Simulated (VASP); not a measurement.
# K16S7Br (a cell with a defect) in VASP: notebook, part 2 of 2

VASP 6.6.1.

## (3) Electric field gradients, r2SCAN

Input file POSCAR:

```
K16S7Br
1.0
    0.0000000000      7.4138789226      7.4138789226
    7.4138789226      0.0000000000      7.4138789226
    7.4138789226      7.4138789226      0.0000000000
K Br S
16 1 7
Direct
    0.3772239216      0.3772239216      0.3772239216
    0.3772239216      0.3772239216      0.8683282351
    0.3772239216      0.8683282351      0.3772239216
    0.3964763347      0.8678412218      0.8678412218
    0.8683282351      0.3772239216      0.3772239216
    0.8678412218      0.3964763347      0.8678412218
    0.8678412218      0.8678412218      0.3964763347
    0.8678412218      0.8678412218      0.8678412218
    0.1321587782      0.1321587782      0.1321587782
    0.1321587782      0.1321587782      0.6035236653
    0.1321587782      0.6035236653      0.1321587782
    0.1316717649      0.6227760784      0.6227760784
    0.6035236653      0.1321587782      0.1321587782
    0.6227760784      0.1316717649      0.6227760784
    0.6227760784      0.6227760784      0.1316717649
    0.6227760784      0.6227760784      0.6227760784
    0.0000000000      0.0000000000      0.0000000000
    0.0000000000      0.0000000000      0.5000000000
    0.0000000000      0.5000000000      0.0000000000
    0.0000000000      0.5000000000      0.5000000000
    0.5000000000      0.0000000000      0.0000000000
    0.5000000000      0.0000000000      0.5000000000
    0.5000000000      0.5000000000      0.0000000000
    0.5000000000      0.5000000000      0.5000000000
```

Input file INCAR.step1:

```
SYSTEM = K16S7Br
ALGO = Normal
EDIFF = 1E-4
ENCUT = 520
GGA = PE
ISMEAR = -1
LASPH = .TRUE.
LCHARG = .FALSE.
LREAL = Auto
LWAVE = .TRUE.
NBANDS = 114
NELECT = 192.0
NELM = 60
PREC = Accurate
SIGMA = 0.01
```

Input file INCAR.step2:

```
SYSTEM = K16S7Br
ALGO = Normal
EDIFF = 1E-8
ENCUT = 520
ISIF = 2
ISMEAR = -1
ISTART = 1
LASPH = .TRUE.
LCHARG = .FALSE.
LEFG = .TRUE.
LMIXTAU = .TRUE.
LREAL = Auto
LWAVE = .FALSE.
METAGGA = R2SCAN
NBANDS = 114
NELECT = 192.0
NELM = 60
PREC = Accurate
SIGMA = 0.01
```

Input file KPOINTS:

```
k-points
0
G
  2 2 2
  0 0 0
```

Potentials or basis: VASP PAW PBE potentials, release 64 (K_sv, Br, S).

Started as:

```sh
> cat potpaw_PBE.64/K_sv/POTCAR potpaw_PBE.64/Br/POTCAR potpaw_PBE.64/S/POTCAR > POTCAR
> cp INCAR.step1 INCAR
> mpirun -np 1 vasp_std > vasp.out
> cp INCAR.step2 INCAR
> mpirun -np 1 vasp_std > vasp.out
```

OUTCAR:

```text
SYSTEM = K16S7Br
   EDIFF = 1E-8
   ENCUT = 520
   ISIF = 2
   ISMEAR = -1
   ISTART = 1
   LASPH = .TRUE.
   LREAL = Auto
   METAGGA = R2SCAN
   NELECT = 192.0
   NELM = 60
   PREC = Accurate

 ion  position               nearest neighbor table
   1  0.377  0.377  0.377-  24 3.15  22 3.23  23 3.23  20 3.23  11 3.64  13 3.64  10 3.64  14 3.64
                            15 3.64  12 3.64
   2  0.377  0.377  0.868-  24 3.15  21 3.23  19 3.23  23 3.23   9 3.64  11 3.64  13 3.64  12 3.64
                            14 3.64  16 3.64
   3  0.377  0.868  0.377-  24 3.15  21 3.23  18 3.23  22 3.23   9 3.64  10 3.64  13 3.64  12 3.64
                            15 3.64  16 3.64
   4  0.396  0.868  0.868-  21 3.15  22 3.15  23 3.15  16 3.64  14 3.64  15 3.64
   5  0.868  0.377  0.377-  24 3.15  19 3.23  18 3.23  20 3.23   9 3.64  10 3.64  11 3.64  14 3.64
                            15 3.64  16 3.64
   6  0.868  0.396  0.868-  19 3.15  20 3.15  23 3.15  16 3.64  12 3.64  15 3.64
   7  0.868  0.868  0.396-  18 3.15  20 3.15  22 3.15  16 3.64  12 3.64  14 3.64
   8  0.868  0.868  0.868-  18 3.15  19 3.15  21 3.15  15 3.64  12 3.64  14 3.64
   9  0.132  0.132  0.132-  18 3.15  19 3.15  21 3.15   2 3.64   5 3.64   3 3.64
  10  0.132  0.132  0.604-  18 3.15  20 3.15  22 3.15   1 3.64   5 3.64   3 3.64
  11  0.132  0.604  0.132-  19 3.15  20 3.15  23 3.15   1 3.64   5 3.64   2 3.64
  12  0.132  0.623  0.623-  24 3.15  19 3.23  18 3.23  20 3.23   8 3.64   7 3.64   6 3.64   3 3.64
                             2 3.64   1 3.64
  13  0.604  0.132  0.132-  21 3.15  22 3.15  23 3.15   1 3.64   3 3.64   2 3.64
  14  0.623  0.132  0.623-  24 3.15  21 3.23  18 3.23  22 3.23   8 3.64   7 3.64   4 3.64   2 3.64
                             5 3.64   1 3.64
  15  0.623  0.623  0.132-  24 3.15  21 3.23  19 3.23  23 3.23   8 3.64   6 3.64   4 3.64   3 3.64
                             5 3.64   1 3.64
  16  0.623  0.623  0.623-  24 3.15  22 3.23  23 3.23  20 3.23   4 3.64   6 3.64   7 3.64   3 3.64
                             2 3.64   5 3.64
  17  0.000  0.000  0.000-
  18  0.000  0.000  0.500-   7 3.15  10 3.15   9 3.15   8 3.15   3 3.23   5 3.23  12 3.23  14 3.23

  19  0.000  0.500  0.000-   6 3.15  11 3.15   9 3.15   8 3.15   2 3.23   5 3.23  12 3.23  15 3.23

  20  0.000  0.500  0.500-   6 3.15   7 3.15  10 3.15  11 3.15   1 3.23  16 3.23  12 3.23   5 3.23
[... 5 lines left out ...]
  23  0.500  0.500  0.000-   4 3.15   6 3.15  11 3.15  13 3.15   1 3.23  16 3.23  15 3.23   2 3.23

  24  0.500  0.500  0.500-   2 3.15   3 3.15   5 3.15  12 3.15  14 3.15  15 3.15   1 3.15  16 3.15

[... 569 lines left out ...]
      9.23437      9.23437      5.59338         0.006234      0.006234     -0.006234
      9.23437      5.59338      9.23437         0.006234     -0.006234      0.006234
     12.86814      9.37350      9.37350         0.003301     -0.003301     -0.003301
      5.59338      9.23437      9.23437        -0.006234      0.006234      0.006234
      9.37350     12.86814      9.37350        -0.003301      0.003301     -0.003301
[... 16 lines left out ...]
      3.70694      3.70694      7.41388        -0.000000      0.000000      0.000000
      7.41388      7.41388      7.41388         0.000000     -0.000000      0.000000
 -----------------------------------------------------------------------------------
    total drift:                               -0.000000     -0.000000     -0.000000

  FREE ENERGIE OF THE ION-ELECTRON SYSTEM (eV)
  ---------------------------------------------------
  free  energy   TOTEN  =      -197.5518274496 eV

  energy  without entropy=     -197.5518274496  energy(sigma->0) =     -197.55182745

 Electric field gradients (V/A^2)
---------------------------------------------------------------------
 ion       V_xx      V_yy      V_zz      V_xy      V_xz      V_yz
---------------------------------------------------------------------
   1       0.000     0.000     0.000    -1.468    -1.468    -1.468
   2       0.000     0.000    -0.000    -1.468     1.468     1.468
   3       0.000    -0.000     0.000     1.468    -1.468     1.468
   4       0.000    -0.000    -0.000   -11.472   -11.472    11.472
   5      -0.000     0.000     0.000     1.468     1.468    -1.468
   6      -0.000     0.000    -0.000   -11.472    11.472   -11.472
[... 16 lines left out ...]
  23       0.165     0.165    -0.330    -0.383    -0.000    -0.000
  24       0.000     0.000     0.000    -0.000    -0.000    -0.000
---------------------------------------------------------------------

 Electric field gradients after diagonalization (V/A^2)
 (convention: |V_zz| > |V_xx| > |V_yy|)
----------------------------------------------------------------------
 ion       V_xx      V_yy      V_zz     asymmetry (V_yy - V_xx)/ V_zz
----------------------------------------------------------------------
   1       1.468     1.468    -2.935       0.000
   2       1.468     1.468    -2.936       0.000
   3       1.468     1.468    -2.936       0.000
   4     -11.472   -11.472    22.944       0.000
   5       1.468     1.468    -2.936       0.000
   6     -11.472   -11.472    22.944       0.000
[... 16 lines left out ...]
  23      -0.330    -0.218     0.548       0.203
  24       0.000     0.000    -0.001       0.000
----------------------------------------------------------------------

           NMR quadrupolar parameters

 Cq : quadrupolar parameter    Cq=e*Q*V_zz/h
 eta: asymmetry parameters     (V_yy - V_xx)/ V_zz
 Q  : nuclear electric quadrupole moment in mb (millibarn)
----------------------------------------------------------------------
 ion       Cq(MHz)       eta       Q (mb)
----------------------------------------------------------------------
   1      -0.007       0.000       1.000
   2      -0.007       0.000       1.000
   3      -0.007       0.000       1.000
   4       0.055       0.000       1.000
   5      -0.007       0.000       1.000
   6       0.055       0.000       1.000
[... 16 lines left out ...]
  23       0.001       0.203       1.000
  24      -0.000       0.000       1.000
----------------------------------------------------------------------
```

OUTCAR.step1:

```text
SYSTEM = K16S7Br
   EDIFF = 1E-4
   ENCUT = 520
   GGA = PE
   ISMEAR = -1
   LASPH = .TRUE.
   LREAL = Auto
   NELECT = 192.0
[... 616 lines left out ...]
      9.37350     12.86814      9.37350         0.001090     -0.001090      0.001090
[... 16 lines left out ...]
      3.70694      3.70694      7.41388        -0.000000     -0.000000      0.000000
      7.41388      7.41388      7.41388        -0.000000     -0.000000      0.000000
 -----------------------------------------------------------------------------------
    total drift:                               -0.000000     -0.000000     -0.000000

  FREE ENERGIE OF THE ION-ELECTRON SYSTEM (eV)
  ---------------------------------------------------
  free  energy   TOTEN  =       -74.7003447291 eV

  energy  without entropy=      -74.7003447291  energy(sigma->0) =      -74.70034473
```

Wall time 25 min (1 thread of Intel Xeon 6975P-C (Granite Rapids), shared host); peak memory 1.2 GiB.

What came out:

```yaml
Free_energy: -197.5518 eV
Largest_force: 0.011 eV/Å
Band_gap_on_the_k_mesh: 2.58 eV, direct
```

Forces in eV/Å, atoms in the order of the input:
```
K   -0.006 -0.006 -0.006
K    0.006  0.006 -0.006
K    0.006 -0.006  0.006
K    0.003 -0.003 -0.003
K   -0.006  0.006  0.006
K   -0.003  0.003 -0.003
K   -0.003 -0.003  0.003
K    0.003  0.003  0.003
K   -0.003 -0.003 -0.003
K    0.003  0.003 -0.003
K    0.003 -0.003  0.003
K    0.006 -0.006 -0.006
K   -0.003  0.003  0.003
K   -0.006  0.006 -0.006
K   -0.006 -0.006  0.006
K    0.006  0.006  0.006
Br   0.000  0.000  0.000
S    0.000  0.000  0.000
S    0.000  0.000  0.000
S    0.000  0.000  0.000
S    0.000  0.000  0.000
S    0.000  0.000  0.000
S    0.000  0.000  0.000
S    0.000  0.000  0.000
```

Electric field gradients, principal values (V/Å²):
```csv
atom,Vxx,Vyy,Vzz
1 K,1.468,1.468,-2.935
2 K,1.468,1.468,-2.936
3 K,1.468,1.468,-2.936
4 K,-11.472,-11.472,22.944
5 K,1.468,1.468,-2.936
6 K,-11.472,-11.472,22.944
7 K,-11.472,-11.472,22.944
8 K,-11.472,-11.472,22.945
9 K,-11.472,-11.472,22.945
10 K,-11.472,-11.472,22.944
11 K,-11.472,-11.472,22.944
12 K,1.468,1.468,-2.936
13 K,-11.472,-11.472,22.944
14 K,1.468,1.468,-2.936
15 K,1.468,1.468,-2.936
16 K,1.468,1.468,-2.935
17 Br,-0.001,-0.001,0.002
18 S,-0.218,-0.330,0.547
19 S,-0.218,-0.330,0.547
20 S,-0.218,-0.330,0.548
21 S,-0.218,-0.330,0.547
22 S,-0.218,-0.330,0.548
23 S,-0.218,-0.330,0.548
24 S,0.000,0.000,-0.001
```

Caveat: the cell carries a net charge on a neutralising background, which shifts energy and pressure; the cell is charged against a uniform background, so pressure and absolute levels hang on convention; the PAW data sets were made with another functional, which shifts forces and pressure a little. r2SCAN opens gaps a little over a GGA but as a rule still falls short of measured ones.
